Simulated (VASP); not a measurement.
Here is the system:

```xyz
4
Lattice="3.8361 0.0000 0.0000 0.0000 3.8361 0.0000 0.0000 0.0000 3.8361" Properties=species:S:1:pos:R:3 pbc="T T T"
Cu     0.0000     0.0000     1.9180
Cu     1.9180     0.0000     0.0000
Cu     0.0000     1.9180     0.0000
N      0.0000     0.0000     0.0000
```

All values below come from PBE GGA, VASP's PBE PAW potentials (set 64) (plane waves; VASP). Settings: 400 eV cut-off, 7×7×7 Γ-centred mesh, Gaussian smearing of 0.27 eV, potentials Cu N.

At this cut-off the stress carries a Pulay error, which pulls relaxed volumes low.

Give the stress tensor in GPa (positive for a compressed cell).

```
-2.01   0.00   0.00
 0.00  -2.01   0.00
 0.00   0.00  -2.01
```
The pressure is its mean diagonal, -2.01 GPa.

The structure comes from a computed database's Cu3N entry; how it stands against other phases isn't given here. The cell was not relaxed at this level.
